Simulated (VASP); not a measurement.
```xyz
3
Lattice="0.0000 3.0141 3.0141 3.0141 0.0000 3.0141 3.0141 3.0141 0.0000" Properties=species:S:1:pos:R:3 pbc="T T T"
Al     1.5071     1.5071     1.5071
Al     4.5212     4.5212     4.5212
Pt     0.0000     0.0000     0.0000
```

The base run (VASP): PBE GGA, plane waves, VASP's PBE PAW potentials (set 64). Settings: 400 eV cut-off, 8×8×8 Γ-centred mesh, first-order Methfessel-Paxton smearing of 0.10 eV, potentials Al Pt.

The base run took about 30 core-seconds. Costs are core time on shared hosts, one run each; read them as rough ratios.

Pressures at a finite cut-off, here 400 eV, hold a Pulay part; the rows at 520 and 800 eV with unchanged potentials show how much the pressure moves with the cut-off.

| setting | cost over the base run | electronic steps | bands | pressure (GPa) |
|---|---|---|---|---|
| base run | reference | 13 | 12 | -5.00 |
| ENCUT = 520 | within a factor of 2 | 13 | 12 | -5.00 |
| ENCUT = 520, POTCAR Al_GW Pt (PBE.64 set) | within a factor of 2 | 13 | 12 | -5.09 |
| ENCUT = 520, POTCAR Al Pt_pv (PBE.64 set) | within a factor of 2 | 13 | 15 | -4.94 |
| ENCUT = 800 | about 2 times | 13 | 12 | -4.97 |
| ENCUT = 800, POTCAR Al_sv_GW Pt (PBE.64 set) | [?] | [?] | [?] | [?] |

Complete the blanks.

- ENCUT = 800, POTCAR Al_sv_GW Pt (PBE.64 set), cost over the base run: about 7 times
- ENCUT = 800, POTCAR Al_sv_GW Pt (PBE.64 set), electronic steps: 24
- ENCUT = 800, POTCAR Al_sv_GW Pt (PBE.64 set), bands: 20
- ENCUT = 800, POTCAR Al_sv_GW Pt (PBE.64 set), pressure (GPa): -5.11

Left out are runs that failed, have no time on record or changed the cell.

The compound is PtAl2 in the fluorite structure. The cell was not relaxed at this level.
